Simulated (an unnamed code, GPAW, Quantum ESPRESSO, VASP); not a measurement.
**One structure in several programs: FeAs2 (P1, 6 atoms in the cell)**

Self-consistent single point.

```
CELL_PARAMETERS angstrom
      5.24610     0.00000     0.00000
      0.00000     5.96022     0.00000
      0.00000     0.00000     2.87388
ATOMIC_POSITIONS crystal
  Fe 0.00479 0.99521 0.00285
  Fe 0.48401 0.49974 0.49724
  As 0.18626 0.36282 0.98356
  As 0.82684 0.63988 0.00411
  As 0.67441 0.14630 0.49333
  As 0.32370 0.85606 0.51892
```

Shared settings, as the unnamed code writes them: kpoints.mp_grid.grid = 3 3 5; scf.occupations.method = fermi_dirac; scf.occupations.width = 0.01 eV. Potentials and cutoffs stand in the table.

```csv
code,model,pressure (GPa),largest force (eV/Å),gap on the mesh (eV),cutoff
VASP,"PBEsol, VASP's PBE PAW potentials (set 64)",-1.95,1.805,0.362,300 eV
unnamed code,"PBEsol, PAW files made with PBE",-2.46,1.782,0.383,420 eV
GPAW,"PBEsol, GPAW PAW datasets PBEsol (made by gpaw-setup)",-1.30,1.860,0.368,850 eV
Quantum ESPRESSO,"PBEsol, PSlibrary ultrasoft (PBE) pseudopotentials",-1.25,1.876,0.402,55 Ry
```

Size of the force on each atom (eV/Å): Sizes of forces hide their directions.

```csv
code,Fe1,Fe2,As3,As4,As5,As6
VASP,0.844,1.805,1.271,0.509,0.846,0.625
GPAW,0.870,1.860,1.349,0.481,0.849,0.636
Quantum ESPRESSO,0.880,1.876,1.334,0.520,0.880,0.659
```

Gaps are read on the mesh.

The spread over the programs that give each value: gap on the mesh within 0.040 eV.

The unnamed code's pressure is given at a fixed set of plane waves, as the other plane-wave codes print theirs; with its correction for the finite basis it is -2.41 GPa.

VASP's run is marked for a possible Pulay error in its stress at this cutoff; no cutoff test was made.

The starting cell comes from a database of computed structures (which also holds hypothetical and non-ambient phases and stackings), without a prior relaxation at this level. Its atoms were displaced at random from the sites of space group no. 58.

Left out of this page: CP2K, Elk, FLEUR and SIESTA (not drawn, or without a comparable value).

Keys are those of the unnamed code.
